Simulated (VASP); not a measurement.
All values below come from PBE GGA, VASP's PBE PAW potentials (set 64) (plane waves; VASP).

A VASP calculation is set up with these files.

POSCAR:
```
Eu
1
   -2.2281970000     2.2983210000     2.2412610000
    2.2281970000    -2.2983210000     2.2412610000
    2.2281970000     2.2983210000    -2.2412610000
Eu
1
Direct
  0.0000000000   0.0000000000   0.0000000000
```

KPOINTS:
```
Automatic
0
gamma
 10 10 10
0 0 0
```

**INCAR**
```
SYSTEM=Eu
PREC=Accurate; ENCUT=400; LREAL=F
LASPH=T
EDIFF=1E-6; NELM=100; ALGO=Normal
LMAXMIX=6
ISMEAR=1; SIGMA=0.1
GGA=PE
ISIF=2
LWAVE=F; LCHARG=F
```

POTCAR, in this order: Eu_2 (PBE.64 set). Program: vasp_std.

The 4f electrons are frozen in the core of the lanthanide potential, so the 4f levels and their magnetism are missing.

Task: Estimate the energy per atom (σ→0), band gap (on the k-mesh).

Result: 
| Item | Result |
|---|---|
| energy per atom (σ→0) | -179.2 kJ/mol of atoms |
| band gap (on the k-mesh) | none (metal, semimetal or under 0.01 eV) |

OSZICAR:
```
...
DAV:   4    -0.183806865274E+01   -0.16333E-02   -0.16332E-02  4728   0.129E+00
DAV:   5    -0.183807330344E+01   -0.46507E-05   -0.46509E-05  3480   0.445E-02    0.666E+00
DAV:   6    -0.185026343213E+01   -0.12190E-01   -0.14983E-03  4344   0.415E-01    0.397E+00
DAV:   7    -0.185716502452E+01   -0.69016E-02   -0.36560E-03  4096   0.614E-01    0.563E-02
DAV:   8    -0.185719398011E+01   -0.28956E-04   -0.11490E-04  4592   0.894E-02    0.161E-02
DAV:   9    -0.185720001834E+01   -0.60382E-05   -0.75869E-06  4344   0.225E-02    0.561E-03
DAV:  10    -0.185719981792E+01    0.20042E-06   -0.14176E-06  3304   0.947E-03
   1 F= -.18571998E+01 E0= -.18571737E+01  d E =-.783531E-04
```

The compound is Eu in the bcc structure. The cell was not relaxed at this level, and it is strained from cubic to body-centred orthorhombic.
